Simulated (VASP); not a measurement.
Input:

```
CELL_PARAMETERS angstrom
      3.51750     0.00000     0.00000
     -1.75875     3.04624     0.00000
      0.00000     0.00000     8.55656
ATOMIC_POSITIONS crystal
  Hg 0.26400 0.26400 0.50000
  Hg 0.73600 0.00000 0.83333
  Hg 0.00000 0.73600 0.16667
  O  0.51391 0.51391 0.00000
  O  0.48609 0.00000 0.33333
  O  0.00000 0.48609 0.66667
```

The numbers are results of LDA (Ceperley-Alder, Perdew-Zunger) with spin-orbit coupling, VASP's LDA PAW potentials (set 64) (plane waves; VASP), not measurements. Run with 520 eV cut-off, 7×7×3 Γ-centred mesh, Gaussian smearing of 0.050 eV, potentials Hg O.

Question: The job: HgO (space group P3_121), 6 atoms, LDA+SOC, static run, 520 eV, 7×7×3 Γ-centred mesh, followed by bands along a high-symmetry path (9 segments of 5 points). Roughly how much core time does it take on a busy server core?

Answer: About 10 core-minutes (one run on a shared machine, a rough figure). The mesh had 29 irreducible k-points, with 64 bands, up to 5030 plane-wave coefficients per band (both spinor components counted) and 15 electronic steps. The time includes the bands along the path.

The structure comes from a computed database's HgO entry (P3_121); how it stands against other phases isn't given here. It was relaxed first, which changed the volume by -8 %.
